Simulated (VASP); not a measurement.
# SnO in VASP: further runs

SnO is run at these levels: PBE+D3(BJ); tasks: single point.

All numbers are computed with VASP 6.6.1; they aren't measurements. Logs are shortened: lines on timing, memory, paths and dates and some standing lists are left out, and cuts for length are marked.

### Step 1. The cell of the first run

The cell holds a disordered packing, 18 atoms: a = 7.073 Å, b = 7.231 Å, c = 7.179 Å, α = 88.46°, β = 91.36°, γ = 86.08°.

### Step 2. Single point, PBE+D3(BJ)

File INCAR:

```
SYSTEM = SnO
PREC     = Accurate       ! precision mode
ENCUT    = 520            ! plane-wave cutoff, eV
EDIFF    = 1E-7           ! SCF threshold, eV
ISMEAR   = -1             ! smearing method
SIGMA    = 0.3102         ! smearing width, eV
LREAL    = Auto         
LASPH    = .True.         ! aspherical terms in the spheres
NELM     = 60             ! most SCF steps
ALGO     = Normal         ! electronic algorithm
ISIF     = 2              ! what is computed and relaxed
LWAVE    = .False.        ! write WAVECAR
LCHARG   = .False.        ! write CHGCAR
GGA      = PE             ! functional
IVDW     = 12             ! dispersion correction
ISYM     = 0            
NBANDS   = 105            ! bands
```

File KPOINTS:

```
Automatic mesh
0
Gamma
  1 1 1
  0.25 0.25 0.25
```

File POSCAR:

```
SnO
1.0
    7.0683230000      0.2449290000     -0.0865600000
    0.2449290000      7.2262760000      0.0985570000
   -0.0865600000      0.0985570000      7.1778850000
Sn O
9 9
Direct
    0.3533056431      0.5799467385      1.0276591678
    0.9547651753      0.9925818338      0.7239570689
    0.3181585288      0.4153411327      0.4994377907
    0.1290007951      0.9865576970      0.3532448823
   -0.0355172509      0.3037747534      0.0746978390
    0.4598917154      0.0257995085      0.0291385979
    0.7330400871      0.6832897079      0.2577006968
    0.5110276872     -0.0283380926      0.5195001695
    0.7704270873      0.4275848849      0.7035286418
    0.9326875932      1.0146446167      0.0710727615
    0.3081471547     -0.0903895893      0.7082900805
    0.4558770685      0.4901874980      0.8046037670
    0.7160043596      0.4725091179      0.1433025545
    0.0727019550      0.2589222754      0.4224292363
    0.6920060865      0.1249199474      0.5339308601
    1.0011571652      0.7805540391      0.4090288574
    1.0571116678      0.6405483429      1.0990247215
    0.3659642979      0.2860347466      0.1370040260
```

Potentials or basis: VASP PAW PBE potentials, release 64 (Sn_d, O).

Run with:

```sh
$ cat potpaw_PBE.64/Sn_d/POTCAR potpaw_PBE.64/O/POTCAR > POTCAR
$ mpirun -np 1 vasp_std > vasp.out
```

OUTCAR:

```text
SYSTEM = SnO
   PREC = Accurate
   ENCUT = 520
   EDIFF = 1E-7
   ISMEAR = -1
   LREAL = Auto
   LASPH = .True.
   NELM = 60
   ISIF = 2
   GGA = PE
   IVDW = 12
   ISYM = 0
 IVDW          = 12

 ion  position               nearest neighbor table
   1  0.353  0.580  0.028-  12 1.89  17 2.19  18 2.24  13 2.73   7 3.26   6 3.36   5 3.52   3 3.58

   2  0.955  0.993  0.724-  15 2.41  10 2.51  11 2.54  16 2.78   4 2.96   9 3.32   5 3.42   8 3.45

   3  0.318  0.415  0.499-  14 2.20  12 2.46  18 2.81   8 3.40   9 3.49   1 3.58   4 3.63
   4  0.129  0.987  0.353-  16 1.83  14 2.06  10 2.42  11 2.84   8 2.92   2 2.96   5 3.15   6 3.36
                             3 3.63   7 3.74
   5  0.964  0.304  0.075-  10 2.12  13 2.14  17 2.57  14 2.60  18 2.86   9 3.05   4 3.15   7 3.41
                             2 3.42   1 3.52
   6  0.460  0.026  0.029-  18 2.12  11 2.70   4 3.36   1 3.36   7 3.40   8 3.54   8 3.71
   7  0.733  0.683  0.258-  13 1.76  16 2.32  17 2.59   8 3.20   1 3.26   6 3.40   5 3.41   9 3.65
                             4 3.74
   8  0.511  0.972  0.520-  15 1.75  11 2.06   4 2.92   7 3.20   3 3.40   2 3.45   6 3.54   6 3.71

   9  0.770  0.428  0.704-  12 2.37  15 2.62   5 3.05   2 3.32   3 3.49   7 3.65
  10  0.933  0.015  0.071-   5 2.12   4 2.42   2 2.51
  11  0.308  0.910  0.708-   8 2.06   2 2.54   6 2.70   4 2.84
  12  0.456  0.490  0.805-   1 1.89   9 2.37   3 2.46
  13  0.716  0.473  0.143-   7 1.76   5 2.14   1 2.73
  14  0.073  0.259  0.422-   4 2.06   3 2.20   5 2.60
  15  0.692  0.125  0.534-   8 1.75   2 2.41   9 2.62
  16  0.001  0.781  0.409-   4 1.83   7 2.32   2 2.78
  17  0.057  0.641  0.099-   1 2.19   5 2.57   7 2.59
  18  0.366  0.286  0.137-   6 2.12   1 2.24   3 2.81   5 2.86

IMPORTANT INFORMATION: All symmetrisations will be switched off!
NOSYMM: (Re-)initialisation of all symmetry stuff for point group C_1.

----------------------------------------------------------------------------------------

                                     Primitive cell

  volume of cell :     366.0719

  direct lattice vectors                    reciprocal lattice vectors
     7.068323000  0.244929000 -0.086560000     0.141665230 -0.004825836  0.001774640
     0.244929000  7.226276000  0.098557000    -0.004825836  0.138574177 -0.001960909
    -0.086560000  0.098557000  7.177885000     0.001774640 -0.001960909  0.139365130

  length of vectors
     7.073095000  7.231097325  7.179083450     0.141758511  0.138672046  0.139390222

  position of ions in fractional coordinates (direct lattice)
     0.353305643  0.579946738  0.027659168
     0.954765175  0.992581834  0.723957069
     0.318158529  0.415341133  0.499437791
     0.129000795  0.986557697  0.353244882
     0.964482749  0.303774753  0.074697839
     0.459891715  0.025799509  0.029138598
[... 10 lines left out ...]
     0.057111668  0.640548343  0.099024722
     0.365964298  0.286034747  0.137004026

  ion indices of the primitive-cell ions
   primitive index   ion index
                 1           1
                 2           2
                 3           3
                 4           4
                 5           5
                 6           6
[... 10 lines left out ...]
                17          17
                18          18

----------------------------------------------------------------------------------------

 KPOINTS: Automatic mesh

Automatic generation of k-mesh.
 Grid dimensions read from file:
 generate k-points for:    1    1    1

 Generating k-lattice:

  Cartesian coordinates                     Fractional coordinates (reciprocal lattice)
     0.141665230 -0.004825836  0.001774640     1.000000000 -0.000000000 -0.000000000
    -0.004825836  0.138574177 -0.001960909    -0.000000000  1.000000000  0.000000000
     0.001774640 -0.001960909  0.139365130    -0.000000000  0.000000000  1.000000000

  Length of vectors
     0.141758511  0.138672046  0.139390222

  Shift w.r.t. Gamma in fractional coordinates (k-lattice)
     0.250000000  0.250000000  0.250000000

 Subroutine IBZKPT returns following result:
 ===========================================

 Found      1 irreducible k-points:

 Following reciprocal coordinates:
            Coordinates               Weight
  0.250000  0.250000  0.250000      2.000000
   k-points           NKPTS =      1   k-points in BZ     NKDIM =      1   number of bands    NBANDS=    105
   number of dos      NEDOS =    301   number of ions     NIONS =     18
   total plane-waves  NPLWV = 157464
   dimension x,y,z NGX =    54 NGY =   54 NGZ =   54
   dimension x,y,z NGXF=   108 NGYF=  108 NGZF=  108
   ions per type =               9   9
   NGX,Y,Z   is equivalent  to a cutoff of  12.69, 12.41, 12.50 a.u.
   NGXF,Y,Z  is equivalent  to a cutoff of  25.38, 24.83, 25.01 a.u.
 SYSTEM =  SnO
   PREC   = accura    normal or accurate (medium, high low for compatibility)
   ISTART =      0    job   : 0-new  1-cont  2-samecut
   ICHARG =      2    charge: 1-file 2-atom 10-const
   ISPIN  =      1    spin polarized calculation?
   LNONCOLLINEAR =      F non collinear calculations
   LSORBIT =      F    spin-orbit coupling
   LASPH  =      T    aspherical Exc in radial PAW
   ENCUT  =  520.0 eV  38.22 Ry    6.18 a.u.  13.15 13.45 13.35*2*pi/ulx,y,z
   NELM   =     60;   NELMIN=  2; NELMDL= -5     # of ELM steps
   EDIFF  = 0.1E-06   stopping-criterion for ELM
   LREAL  =      T    real-space projection
   EDIFFG = 0.1E-05   stopping-criterion for IOM
   NSW    =      0    number of steps for IOM
   IBRION =     -1    ionic relax: 0-MD 1-quasi-New 2-CG
   NFREE  =      0    steps in history (QN), initial steepest desc. (CG)
   ISIF   =      2    stress and relaxation
   ISYM   =      0    0-nonsym 1-usesym 2-fastsym
   POTIM  = 0.5000    time-step for ionic-motion
   TEBEG  =    0.0;   TEEND  =   0.0 temperature during run
   PSTRESS=    0.0 pullay stress
   NELECT =     180.0000    total number of electrons
   NUPDOWN=      -1.0000    fix difference up-down
   EMIN   =  10.00;   EMAX   =-10.00  energy-range for DOS
   EFERMI =   0.00;   METHOD = LEGACY
   ISMEAR =    -1;   SIGMA  =   0.31  broadening in eV -4-tet -1-fermi 0-gaus
   EFERMI_NEDOS =   21; number of points for ismear=-14 and -15
   IALGO  =     38    algorithm
   IMIX   =      4    mixing-type and parameters
     AMIX     =   0.40;   BMIX     =  1.00
     AMIX_MAG =   1.60;   BMIX_MAG =  1.00
  volume/ion in A,a.u.               =      20.34       137.24
  Fermi-wavevector in a.u.,A,eV,Ry     =   1.292142  2.441794 22.716702  1.669631
  Thomas-Fermi vector in A             =   2.423868
   LORBIT       =      0    0 simple, 1 ext, 2 COOP (PROOUT), +10 PAW based schemes
   GGA     = PE    functional components
   LHFCALC =     F    Hartree Fock is set to
   AEXX    =    0.0000 exact exchange contribution
   IVDW    =    12    specifies the selected vdW correction
   LEPSILON=     F    determine dielectric tensor
   LRPA    =     F    only Hartree local field effects (RPA)
 non-spin polarized calculation
  energy-cutoff  :      520.00
  volume of cell :      366.07
 maximum number of plane-waves:      9835
 NGX is ok and might be reduce to    54
   NGX = 27   NGY = 27   NGZ = 27

 number of electron     180.0000018 magnetization

 Free energy of the ion-electron system (eV)
  ---------------------------------------------------
  ext. energy  EPLUGINS =         0.00000000
  ---------------------------------------------------
  free energy    TOTEN  =       -88.99409365 eV

  energy without entropy =      -87.21527984  energy(sigma->0) =      -88.10468675

 E-fermi :   5.3446     XC(G=0):  -9.5142

 val. band max:        5.3404620472   @ k =   0.2500   0.2500   0.2500
 cond. band min:       5.5194774630   @ k =   0.2500   0.2500   0.2500
 fundamental gap:      0.1790154158
 Fermi energy:         5.3446273772

 k-point     1 :       0.2500    0.2500    0.2500
  band No.  band energies     occupation
      1     -17.5367      2.00000
      2     -17.3964      2.00000
      3     -17.0532      2.00000
      4     -16.7138      2.00000
      5     -16.6776      2.00000
      6     -16.6391      2.00000
[... 94 lines left out ...]
    101       8.2918      0.00015
    102       8.6648      0.00004
 [bands above 102 left out]

------------------------ aborting loop because EDIFF is reached ----------------------------------------

 Edisp (eV)   -3.72036

 E8    (eV) :    -1.6208

  FORCE on cell =-STRESS in cart. coord.  units (eV):
  Direction    XX          YY          ZZ          XY          YZ          ZX
  --------------------------------------------------------------------------------------
  -------------------------------------------------------------------------------------
  Total       2.62586    13.53038     4.28935     9.35881     2.36752    -1.70251
  in kB      11.49252    59.21807    18.77309    40.96044    10.36186    -7.45132
  external pressure =       29.83 kB  Pullay stress =        0.00 kB

 VOLUME and BASIS-vectors are now :
 -----------------------------------------------------------------------------
  energy-cutoff  :      520.00
  volume of cell :      366.07
      direct lattice vectors                 reciprocal lattice vectors
     7.068323000  0.244929000 -0.086560000     0.141665230 -0.004825836  0.001774640
     0.244929000  7.226276000  0.098557000    -0.004825836  0.138574177 -0.001960909
    -0.086560000  0.098557000  7.177885000     0.001774640 -0.001960909  0.139365130

 POSITION                                       TOTAL-FORCE (eV/Angst)
 -----------------------------------------------------------------------------------
      2.63693      4.28012      0.22511        -1.543397      0.312350      3.053490
      6.92904      7.47787      5.21166         0.404543     -0.867490      1.314637
      2.30734      3.12852      3.59830        -0.430420      0.529531     -0.702206
      1.12288      7.19555      2.62162         2.061165      1.534490     -3.063114
      6.88521      2.43875      0.48263         0.497283      1.260875      0.319008
      3.25446      0.30195      0.17189        -0.189768      0.603145     -0.024651
[... 10 lines left out ...]
      0.55200      4.65253      0.76898         0.570847     -1.685109     -1.038350
      2.64495      2.17010      0.97991        -0.587402      0.013165     -0.461639
 -----------------------------------------------------------------------------------
    total drift:                                0.057145     -0.010839      0.024635

  FREE ENERGIE OF THE ION-ELECTRON SYSTEM (eV)
  ---------------------------------------------------
  free  energy   TOTEN  =       -92.7144547585 eV

  energy  without entropy=      -90.9356409545  energy(sigma->0) =      -91.82504786
```

It took 66 s on 1 thread of Intel Xeon 6975P-C (Granite Rapids), shared host; peak memory 0.36 GiB.

Results:

- Free energy: -92.7145 eV
- Pressure: 3.0 GPa
- Largest force: 7.783 eV/Å
- Dispersion energy per atom: -0.207 eV

Forces on the atoms (eV/Å):
```
Sn  -1.543  0.312  3.053
Sn   0.405 -0.867  1.315
Sn  -0.430  0.530 -0.702
Sn   2.061  1.534 -3.063
Sn   0.497  1.261  0.319
Sn  -0.190  0.603 -0.025
Sn   2.016  6.676  3.441
Sn  -5.147 -5.757 -0.971
Sn  -0.462  0.645 -0.584
O    0.265  0.723  0.564
O   -0.403  0.952  0.664
O    1.305 -1.422 -3.141
O   -0.315 -6.312 -3.049
O   -0.738  0.280  0.260
O    5.195  5.398  1.296
O   -2.499 -2.882  2.123
O    0.571 -1.685 -1.038
O   -0.587  0.013 -0.462
```

Caveat: the k points lie up to 0.89 Å⁻¹ apart, too coarse for converged energies, forces and pressures; the atoms stand as in a frame of molecular dynamics; so wide a smearing shifts energies and pressures; spin-orbit coupling is left out, which moves the levels of the heavy elements.

### Step 3. Single point, PBE+D3(BJ)

File INCAR:

```
ALGO = Normal
EDIFF = 1E-7
ENCUT = 520
GGA = PE
ISIF = 2
ISMEAR = -1
ISYM = 0
IVDW = 12
LASPH = True
LCHARG = False
LREAL = Auto
LWAVE = False
NBANDS = 105
NELM = 60
PREC = Accurate
SIGMA = 0.3102
```

KPOINTS is that of step 2.

File POSCAR:

```
SnO
1.0
    7.0683230000      0.2449290000     -0.0865600000
    0.2449290000      7.2262760000      0.0985570000
   -0.0865600000      0.0985570000      7.1778850000
Sn O
9 9
Direct
    0.3947574776      0.5048860192      1.0099305235
    0.9741258047      0.9420800169      0.7499023388
    0.3145760508      0.4648111155      0.4565256080
    0.0677524120      0.9947480474      0.3354964959
   -0.0157916912      0.3691561307      0.0944809161
    0.6136725020      0.0049317051     -0.0006194808
    0.6752107898      0.7551141149      0.2531458033
    0.4579966872     -0.1322947472      0.5803107415
    0.8195469662      0.4856434385      0.6668187670
    0.8561660009      1.0665096615      0.1201938644
    0.1957835046     -0.0624098213      0.6109412376
    0.5188073401      0.4444481855      0.7281550880
    0.7736416154      0.5256384422      0.1915771944
    0.0994411264      0.2715795777      0.4210456918
    0.8492550122      0.1481170410      0.6128453636
    0.8978293355      0.8060842031      0.4803274038
    1.1249439934      0.6636469509      0.9826350101
    0.2824747349      0.1009511476      0.0833009404
```

Potentials or basis: VASP PAW PBE potentials, release 64 (Sn_d, O).

Run with:

```sh
$ cat potpaw_PBE.64/Sn_d/POTCAR potpaw_PBE.64/O/POTCAR > POTCAR
$ mpirun -np 1 vasp_std > vasp.out
```

It took 64 s on 1 thread of Intel Xeon 6975P-C (Granite Rapids), shared host; peak memory 0.36 GiB.

The run converged. Its results:

* Free energy: -93.1883 eV
* Pressure: 3.4 GPa
* Largest force: 4.971 eV/Å
* Dispersion energy per atom: -0.204 eV

Forces in eV/Å, atoms in the order of the input:
```
Sn  -0.595  0.008 -0.657
Sn  -2.532 -1.973  3.714
Sn  -0.009 -0.455  0.321
Sn   0.575  0.714 -1.555
Sn   1.397 -0.673 -0.895
Sn  -3.506  2.033 -2.878
Sn  -0.597  1.457  3.616
Sn   3.008 -0.320  0.998
Sn  -0.168 -1.981  0.062
O    1.369  1.294  1.105
O    1.543  0.581 -0.961
O   -0.603  0.350 -0.105
O    0.220 -3.052 -0.230
O    0.584  1.310 -1.015
O   -1.368  2.536 -0.422
O   -0.468 -0.710 -1.597
O    0.955 -1.029  0.038
O    0.194 -0.089  0.461
```

Stress tensor (GPa, compression positive):
```
 5.28 -1.78 -1.85
-1.78  3.43 -1.47
-1.85 -1.47  1.51
```

Levels at points of the mesh, in eV from the Fermi level:
```
           k point  band 86  band 87  band 88  band 89  band 90  band 91  band 92  band 93  band 94  band 95
(0.25, 0.25, 0.25)    -1.46    -1.27    -0.76    -0.59    -0.16     0.22     0.50     0.73     1.20     1.46
```

Caveat: the k points lie up to 0.89 Å⁻¹ apart, too coarse for converged energies, forces and pressures; the atoms stand as in a frame of molecular dynamics; so wide a smearing shifts energies and pressures; spin-orbit coupling is left out, which moves the levels of the heavy elements.

### Step 4. Single point, PBE+D3(BJ)

File INCAR:

```
PREC = Accurate ; ENCUT = 520
EDIFF = 1E-6 ; ISMEAR = -1
SIGMA = 0.3102 ; LREAL = Auto
LASPH = True ; NELM = 60
ALGO = Normal ; ISIF = 2
LWAVE = False ; LCHARG = False
GGA = PE ; IVDW = 12
ISYM = 0 ; NBANDS = 105
```

KPOINTS is that of step 3.

File POSCAR:

```
SnO
1.0
    7.0683230000      0.2449290000     -0.0865600000
    0.2449290000      7.2262760000      0.0985570000
   -0.0865600000      0.0985570000      7.1778850000
Sn O
9 9
Direct
    0.4292282723      0.4690179015      0.9070258164
    0.9872124195      0.8276839038      0.8114260767
    0.3313111066      0.4677158894      0.3480949631
    0.0852052990      0.9828283549      0.2903274093
   -0.0283071474      0.3814059191      0.0526375820
    0.6305151826      0.1086578408     -0.0788883629
    0.7208552050      0.7137165759      0.2443427921
    0.4884186651     -0.2116081736      0.6497678615
    0.8832589347      0.4583729142      0.6418121820
    0.8056383433      1.1670567231      0.1413478268
    0.2371245741     -0.2214398693      0.5473779466
    0.5223637780      0.5110147302      0.5608275599
    0.8473631490      0.4629689670      0.3940730343
    0.1855854328      0.2035403521      0.3788668875
    0.7797875903      0.1950139085      0.7479334690
    0.8154218666      0.9089712361      0.4044310321
    1.1817404292      0.5701393123      0.9021223148
    0.1516128160     -0.1558168761      0.0451857963
```

Run with:

```sh
$ cat potpaw_PBE.64/Sn_d/POTCAR potpaw_PBE.64/O/POTCAR > POTCAR
$ mpirun -np 1 vasp_std > vasp.out
```

Wall time 54 s (1 thread of Intel Xeon 6975P-C (Granite Rapids), shared host); peak memory 0.37 GiB.

It converged, with:

```yaml
Free_energy: -94.0910 eV
Pressure: 5.9 GPa
Largest_force: 7.277 eV/Å
Dispersion_energy_per_atom: -0.201 eV
```

Forces in eV/Å, atoms in the order of the input:
```
Sn   3.198 -0.386  0.254
Sn   0.284 -0.293 -0.581
Sn  -0.162 -0.141 -0.168
Sn  -1.742 -1.724  0.143
Sn  -0.590  0.139  1.304
Sn  -4.189 -3.061  4.423
Sn  -0.751 -0.817 -0.438
Sn   2.045  0.766  0.401
Sn  -0.541 -1.241  4.251
O    0.671 -0.123 -0.263
O   -3.189  0.579 -1.566
O   -0.128 -0.901  1.261
O    0.005  0.789 -6.027
O    1.075  1.649  0.411
O    4.673  2.826 -4.809
O    1.822 -0.095  0.199
O   -2.555  0.032 -1.237
O    0.075  2.002  2.443
```

Stress tensor (GPa, compression positive):
```
 6.22  1.47  0.31
 1.47  4.59 -0.05
 0.31 -0.05  6.94
```

Levels at points of the mesh, in eV from the Fermi level:
```
           k point  band 86  band 87  band 88  band 89  band 90  band 91  band 92  band 93  band 94  band 95
(0.25, 0.25, 0.25)    -1.85    -1.53    -0.96    -0.84    -0.23     0.34     0.62     0.94     1.28     1.55
```

Caveat: the k points lie up to 0.89 Å⁻¹ apart, too coarse for converged energies, forces and pressures; the atoms stand as in a frame of molecular dynamics; so wide a smearing shifts energies and pressures; spin-orbit coupling is left out, which moves the levels of the heavy elements.

(Part 1 of 2 ends here.)
